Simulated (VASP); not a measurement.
OSZICAR of a VASP run on ZrS₂ (1T layered):

File OSZICAR:
```
...
DAV:   5    -0.204897966826E+02   -0.97709E-06   -0.47211E-05   880   0.377E-02    0.825E-03
DAV:   6    -0.204897948912E+02    0.17913E-05   -0.74155E-06   824   0.170E-02    0.484E-03
DAV:   7    -0.204897947113E+02    0.17995E-06   -0.38412E-07   368   0.575E-03
   2 F= -.20489795E+02 E0= -.20489795E+02  d E =-.137426E-03
       N       E                     dE             d eps       ncg     rms          rms(c)
DAV:   1    -0.204897952556E+02   -0.36436E-06   -0.38429E-05   648   0.555E-02    0.920E-03
DAV:   2    -0.204897945758E+02    0.67981E-06   -0.30373E-06   608   0.160E-02
   3 F= -.20489795E+02 E0= -.20489795E+02  d E =-.137290E-03
       N       E                     dE             d eps       ncg     rms          rms(c)
DAV:   1    -0.204901591216E+02   -0.36387E-03   -0.14779E-02   552   0.890E-01    0.110E-01
DAV:   2    -0.204899849705E+02    0.17415E-03   -0.95017E-04   608   0.237E-01    0.528E-02
DAV:   3    -0.204899479892E+02    0.36981E-04   -0.84163E-05   728   0.589E-02    0.313E-02
DAV:   4    -0.204899352004E+02    0.12789E-04   -0.47022E-05   792   0.379E-02    0.135E-02
DAV:   5    -0.204899331906E+02    0.20098E-05   -0.62023E-06   768   0.136E-02    0.856E-03
DAV:   6    -0.204899312566E+02    0.19340E-05   -0.12991E-06   488   0.101E-02    0.123E-03
DAV:   7    -0.204899311543E+02    0.10229E-06   -0.45988E-07   304   0.463E-03
   4 F= -.20489931E+02 E0= -.20489931E+02  d E =-.136579E-03
       N       E                     dE             d eps       ncg     rms          rms(c)
DAV:   1    -0.204923097049E+02   -0.23784E-02   -0.13348E-01   544   0.268E+00    0.332E-01
DAV:   2    -0.204907731818E+02    0.15365E-02   -0.86380E-03   592   0.716E-01    0.160E-01
DAV:   3    -0.204904412228E+02    0.33196E-03   -0.72596E-04   720   0.176E-01    0.957E-02
DAV:   4    -0.204903254916E+02    0.11573E-03   -0.43262E-04   776   0.115E-01    0.389E-02
DAV:   5    -0.204903155492E+02    0.99423E-05   -0.52104E-05   816   0.396E-02    0.253E-02
DAV:   6    -0.204903080743E+02    0.74749E-05   -0.12059E-05   808   0.292E-02    0.389E-03
DAV:   7    -0.204903071774E+02    0.89697E-06   -0.33916E-06   648   0.101E-02
   5 F= -.20490307E+02 E0= -.20490307E+02  d E =-.512602E-03
       N       E                     dE             d eps       ncg     rms          rms(c)
DAV:   1    -0.204988320500E+02   -0.85240E-02   -0.53058E-01   544   0.533E+00    0.667E-01
DAV:   2    -0.204927552600E+02    0.60768E-02   -0.34627E-02   592   0.143E+00    0.322E-01
DAV:   3    -0.204914369484E+02    0.13183E-02   -0.28046E-03   720   0.344E-01    0.193E-01
DAV:   4    -0.204909598282E+02    0.47712E-03   -0.17724E-03   760   0.236E-01    0.764E-02
DAV:   5    -0.204909267638E+02    0.33064E-04   -0.20561E-04   808   0.792E-02    0.497E-02
DAV:   6    -0.204909047992E+02    0.21965E-04   -0.48022E-05   800   0.582E-02    0.809E-03
DAV:   7    -0.204909013492E+02    0.34499E-05   -0.14718E-05   712   0.207E-02    0.546E-03
DAV:   8    -0.204909009157E+02    0.43350E-06   -0.88347E-07   456   0.873E-03
   6 F= -.20490901E+02 E0= -.20490901E+02  d E =-.110634E-02
       N       E                     dE             d eps       ncg     rms          rms(c)
DAV:   1    -0.205224365270E+02   -0.31535E-01   -0.20928E+00   544   0.106E+01    0.135E+00
DAV:   2    -0.204988625109E+02    0.23574E-01   -0.13874E-01   600   0.286E+00    0.651E-01
DAV:   3    -0.204937077466E+02    0.51548E-02   -0.10312E-02   712   0.669E-01    0.395E-01
DAV:   4    -0.204916932277E+02    0.20145E-02   -0.74177E-03   776   0.479E-01    0.149E-01
DAV:   5    -0.204915801163E+02    0.11311E-03   -0.77184E-04   824   0.154E-01    0.957E-02
DAV:   6    -0.204914987668E+02    0.81350E-04   -0.18864E-04   776   0.114E-01    0.169E-02
DAV:   7    -0.204914820780E+02    0.16689E-04   -0.64944E-05   712   0.431E-02    0.111E-02
DAV:   8    -0.204914796505E+02    0.24275E-05   -0.44730E-06   704   0.188E-02    0.582E-03
DAV:   9    -0.204914784717E+02    0.11788E-05   -0.31608E-06   632   0.121E-02    0.134E-03
DAV:  10    -0.204914782274E+02    0.24425E-06   -0.23664E-07   312   0.406E-03
   7 F= -.20491478E+02 E0= -.20491478E+02  d E =-.168365E-02
       N       E                     dE             d eps       ncg     rms          rms(c)
DAV:   1    -0.204922490289E+02   -0.77056E-03   -0.36731E-02   552   0.145E+00    0.192E-01
DAV:   2    -0.204918304258E+02    0.41860E-03   -0.24244E-03   600   0.419E-01    0.942E-02
DAV:   3    -0.204917232294E+02    0.10720E-03   -0.23995E-04   848   0.106E-01    0.481E-02
DAV:   4    -0.204916984707E+02    0.24759E-04   -0.97531E-05   792   0.566E-02    0.230E-02
DAV:   5    -0.204916952493E+02    0.32215E-05   -0.20943E-05   864   0.256E-02    0.145E-02
DAV:   6    -0.204916923701E+02    0.28791E-05   -0.48954E-06   728   0.147E-02    0.185E-03
DAV:   7    -0.204916918830E+02    0.48716E-06   -0.58639E-07   352   0.503E-03
   8 F= -.20491692E+02 E0= -.20491692E+02  d E =-.213656E-03
       N       E                     dE             d eps       ncg     rms          rms(c)
DAV:   1    -0.204972192858E+02   -0.55269E-02   -0.32906E-01   552   0.434E+00    0.578E-01
DAV:   2    -0.204934646506E+02    0.37546E-02   -0.21863E-02   600   0.126E+00    0.284E-01
DAV:   3    -0.204924972981E+02    0.96735E-03   -0.20562E-03   840   0.314E-01    0.147E-01
DAV:   4    -0.204922729621E+02    0.22434E-03   -0.92099E-04   792   0.174E-01    0.686E-02
DAV:   5    -0.204922645752E+02    0.83870E-05   -0.18110E-04   856   0.751E-02    0.425E-02
DAV:   6    -0.204922559274E+02    0.86477E-05   -0.44803E-05   864   0.435E-02    0.556E-03
DAV:   7    -0.204922538521E+02    0.20753E-05   -0.60832E-06   792   0.140E-02    0.377E-03
DAV:   8    -0.204922533073E+02    0.54478E-06   -0.75662E-07   440   0.739E-03
   9 F= -.20492253E+02 E0= -.20492253E+02  d E =-.775080E-03
       N       E                     dE             d eps       ncg     rms          rms(c)
DAV:   1    -0.205125696541E+02   -0.20316E-01   -0.13065E+00   552   0.865E+00    0.116E+00
DAV:   2    -0.204978614764E+02    0.14708E-01   -0.87529E-02   600   0.252E+00    0.577E-01
DAV:   3    -0.204940366914E+02    0.38248E-02   -0.76119E-03   832   0.610E-01    0.303E-01
DAV:   4    -0.204930722648E+02    0.96443E-03   -0.40966E-03   800   0.367E-01    0.137E-01
DAV:   5    -0.204930629954E+02    0.92694E-05   -0.62000E-04   848   0.139E-01    0.818E-02
DAV:   6    -0.204930401726E+02    0.22823E-04   -0.18840E-04   848   0.858E-02    0.946E-03
DAV:   7    -0.204930329579E+02    0.72147E-05   -0.27157E-05   840   0.295E-02    0.703E-03
DAV:   8    -0.204930311291E+02    0.18288E-05   -0.34571E-06   712   0.146E-02    0.317E-03
DAV:   9    -0.204930307970E+02    0.33208E-06   -0.47265E-07   416   0.476E-03
  10 F= -.20493031E+02 E0= -.20493031E+02  d E =-.155257E-02
       N       E                     dE             d eps       ncg     rms          rms(c)
DAV:   1    -0.205687455962E+02   -0.75714E-01   -0.51487E+00   552   0.172E+01    0.236E+00
DAV:   2    -0.205125979681E+02    0.56148E-01   -0.35144E-01   600   0.503E+00    0.119E+00
DAV:   3    -0.204977952019E+02    0.14803E-01   -0.26280E-02   800   0.116E+00    0.649E-01
DAV:   4    -0.204933481213E+02    0.44471E-02   -0.19512E-02   800   0.797E-01    0.273E-01
DAV:   5    -0.204933995629E+02   -0.51442E-04   -0.18241E-03   864   0.242E-01    0.159E-01
DAV:   6    -0.204932912405E+02    0.10832E-03   -0.93642E-04   832   0.176E-01    0.162E-02
DAV:   7    -0.204932558605E+02    0.35380E-04   -0.12728E-04   848   0.643E-02    0.145E-02
DAV:   8    -0.204932457650E+02    0.10096E-04   -0.16713E-05   744   0.300E-02    0.694E-03
DAV:   9    -0.204932439151E+02    0.18499E-05   -0.25635E-06   688   0.100E-02    0.184E-03
DAV:  10    -0.204932433596E+02    0.55552E-06   -0.39952E-07   408   0.480E-03
  11 F= -.20493243E+02 E0= -.20493243E+02  d E =-.176513E-02
       N       E                     dE             d eps       ncg     rms          rms(c)
DAV:   1    -0.205048922359E+02   -0.11648E-01   -0.76256E-01   552   0.656E+00    0.862E-01
DAV:   2    -0.204961641254E+02    0.87281E-02   -0.48828E-02   592   0.188E+00    0.412E-01
DAV:   3    -0.204938556918E+02    0.23084E-02   -0.54984E-03   832   0.503E-01    0.210E-01
DAV:   4    -0.204933963908E+02    0.45930E-03   -0.18368E-03   800   0.242E-01    0.107E-01
DAV:   5    -0.204933758396E+02    0.20551E-04   -0.46540E-04   856   0.120E-01    0.707E-02
DAV:   6    -0.204933772361E+02   -0.13964E-05   -0.13849E-04   864   0.706E-02    0.826E-03
DAV:   7    -0.204933764338E+02    0.80223E-06   -0.12859E-05   880   0.200E-02    0.613E-03
DAV:   8    -0.204933758591E+02    0.57471E-06   -0.18184E-06   576   0.103E-02
  12 F= -.20493376E+02 E0= -.20493376E+02  d E =-.189763E-02
       N       E                     dE             d eps       ncg     rms          rms(c)
DAV:   1    -0.204955963904E+02   -0.22200E-02   -0.25915E-01   544   0.334E+00    0.428E-01
DAV:   2    -0.204942334422E+02    0.13629E-02   -0.14475E-02   600   0.900E-01    0.201E-01
DAV:   3    -0.204938560509E+02    0.37739E-03   -0.80964E-04   744   0.193E-01    0.132E-01
DAV:   4    -0.204936666258E+02    0.18943E-03   -0.68012E-04   736   0.140E-01    0.478E-02
DAV:   5    -0.204936456973E+02    0.20928E-04   -0.70886E-05   832   0.482E-02    0.299E-02
DAV:   6    -0.204936292472E+02    0.16450E-04   -0.20212E-05   832   0.301E-02    0.694E-03
DAV:   7    -0.204936262651E+02    0.29821E-05   -0.71852E-06   744   0.136E-02    0.315E-03
DAV:   8    -0.204936257035E+02    0.56156E-06   -0.59544E-07   432   0.585E-03
  13 F= -.20493626E+02 E0= -.20493626E+02  d E =-.249844E-03
```

Which electronic solver shows in the log?

It is blocked Davidson (ALGO = Normal, or the opening steps of other solvers). The INCAR had ALGO = Normal.

Can the final energy be trusted as converged?

The run converged. It stopped with EDIFF = 1E-6, NELM = 100, NSW = 60 and EDIFFG = -0.02 after 13 ionic steps (RPBE GGA, plane waves, VASP's PBE PAW potentials (set 64)). Energy and stress use the plane-wave basis of the starting cell. Without a dispersion term in the relaxation, distances and binding between the weakly bound layers, chains or molecules are unreliable, and so is what depends on them.

The compound is ZrS2 in the 1T layered structure. This run relaxes it. Symmetry was kept, so distortions that lower it aren't found. The start is the result of an earlier pass.
